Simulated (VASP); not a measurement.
# C₂H₃I₂F: constrained RPA: how the levels kept from screening move one pair's Coulomb integrals

C₂H₃I₂F, molecule in box, 8 atoms in the cell. PBE, constrained RPA for the effective Coulomb interaction; PAW potentials F_GW, C_GW, I_GW, H_GW (PBE set).

Room added around the molecule (Å): 8; Target states: HOMO and LUMO; Empty bands asked for: 429; Cutoff of the response function (eV): 80.

## Input

INCAR.step1:
```
ENCUT = 490 ; PREC = Accurate
ISMEAR = -1 ; SIGMA = 0.02
LASPH = T ; EDIFF = 1E-7
GGA = PE ; ALGO = Normal
NELM = 150 ; LWAVE = T
LCHARG = F
```

INCAR.step2, as INCAR.step1 but for:
```
- NELM = 150
+ NELM = 40
+ NELMIN = 12
+ NBANDS = 445
+ LOPTICS = T
```

INCAR.step3:
```
ENCUT = 490 ; PREC = Accurate
ISMEAR = -1 ; SIGMA = 0.02
LASPH = T ; GGA = PE
ALGO = CRPA ; NBANDS = 448
ENCUTGW = 80 ; PRECFOCK = Fast
LOCALIZED_BASIS = BLOCH ; LWAVE = F
LCHARG = F ; NTARGET_STATES = 16 17
```

INCAR.step4, as INCAR.step3 but for:
```
+ NCRPA_BANDS = 16 17
```

INCAR.step5 to INCAR.step6 change the same tag again: NCRPA_BANDS = 15 16 17 18, 14 15 16 17 18 19.

KPOINTS:
```
k-points
0
Gamma
  1 1 1
```

POSCAR:
```
H3C2I2F
1.0
   11.1500000000      0.0000000000      0.0000000000
    0.0000000000     11.5700000000      0.0000000000
    0.0000000000      0.0000000000     11.0600000000
F C I H
1 2 2 3
Direct
    0.4346726400      0.4767070100      0.6383951100
    0.5202242100      0.4928781300      0.5534132000
    0.4676771300      0.5017113200      0.4295614800
    0.6412017900      0.3457649000      0.5564240500
    0.3587982100      0.6542351000      0.4139195300
    0.5757488800      0.5664563500      0.5786392400
    0.5374798200      0.5098530700      0.3616048900
    0.4098026900      0.4285825400      0.4094439500
```

Commands (each step's output is kept before the next begins):
```
cat potpaw_PBE.64/F_GW/POTCAR potpaw_PBE.64/C_GW/POTCAR potpaw_PBE.64/I_GW/POTCAR potpaw_PBE.64/H_GW/POTCAR > POTCAR
cp INCAR.step1 INCAR
mpirun -np 4 vasp_std > vasp.out
cp INCAR.step2 INCAR
mpirun -np 4 vasp_std > vasp.out
cp INCAR.step3 INCAR
mpirun -np 4 vasp_std > vasp.out
rm WFULL*.tmp
cp INCAR.step4 INCAR
mpirun -np 4 vasp_std > vasp.out
rm WFULL*.tmp
cp INCAR.step5 INCAR
mpirun -np 4 vasp_std > vasp.out
rm WFULL*.tmp
cp INCAR.step6 INCAR
mpirun -np 4 vasp_std > vasp.out
```

## Result

- Smallest screened Coulomb mean in the table (eV): 5.48
- Largest (eV): 5.52

The same integrals with different levels kept from screening:

| Transitions left out of the screening | Number of target states | Screened Coulomb mean (eV) | Screened exchange between states (eV) | Bare exchange between states (eV) |
|---|---|---|---|---|
| nothing | 2 | 5.48 | 0.12 | 0.21 |
| HOMO and LUMO (bands 16 to 17) | 2 | 5.48 | 0.13 | 0.21 |
| HOMO-1 to LUMO+1 (bands 15 to 18) | 2 | 5.50 | 0.14 | 0.21 |
| HOMO-2 to LUMO+2 (bands 14 to 19) | 2 | 5.52 | 0.14 | 0.21 |

Target levels:

| Band | Energy (eV) | Occupation |
|---|---|---|
| 16 | -5.80 | 1.00 |
| 17 | -1.97 | 0.00 |

Limits: another level lies only 0.09 eV from the targets, so small changes of the settings can swap it in.

VASP 6.6.1 took 266 s on 4 cores (AMD EPYC 9R45 (Zen 5)), a shared host.
